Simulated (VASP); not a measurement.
These are r2SCAN meta-GGA, VASP's PBE PAW potentials (set 64) (plane waves; VASP) values and carry that method's errors.

VASP input:

File POSCAR:
```
K(211) slab
1.0
  4.6183849624   0.0000000000   0.0000000000
  0.0000000000   7.5417916746   0.0000000000
  0.0000000000   0.0000000000  26.0357852325
K
5
Cartesian
  1.5265810684   3.7708958373   8.6644579993
  3.0930296674   0.0000000000  10.8327359239
  0.0000000000   3.7708958373  13.0178926163
  1.5253552950   0.0000000000  15.2030493086
  3.0918038940   3.7708958373  17.3713272332
```

### KPOINTS
```
Automatic mesh
0
Gamma
6 4 1
0 0 0
```

**INCAR**
```
SYSTEM=K(211) slab
PREC=Normal; ENCUT=400; LREAL=.FALSE.
LASPH=.TRUE.
EDIFF=1E-6; NELM=100; NELMIN=4
ALGO=Normal; LMIXTAU=.TRUE.
ISMEAR=1; SIGMA=0.1
METAGGA=R2SCAN
LWAVE=.FALSE.; LCHARG=.FALSE.; LORBIT=11
LVHAR=.TRUE.
DIPOL=0.5 0.5 0.5
LDIPOL=.TRUE.; IDIPOL=3
```

POTCAR, in this order: K_sv (PBE.64 set). Program: vasp_std. Read from the step before: WAVECAR.

**Question.** What will the output report for the number of irreducible k-points (NKPTS), largest plane-wave count, number of space-group operations, FFT grid (NGX, NGY, NGZ)?

**Answer.** 
The number of irreducible k-points (NKPTS) is 12 and the largest plane-wave count is 16555. The number of space-group operations comes out as 4. The FFT grid (NGX, NGY, NGZ) is 24 × 40 × 128.

The cell is a thin slab with vacuum, built from K (bcc): (211) face.
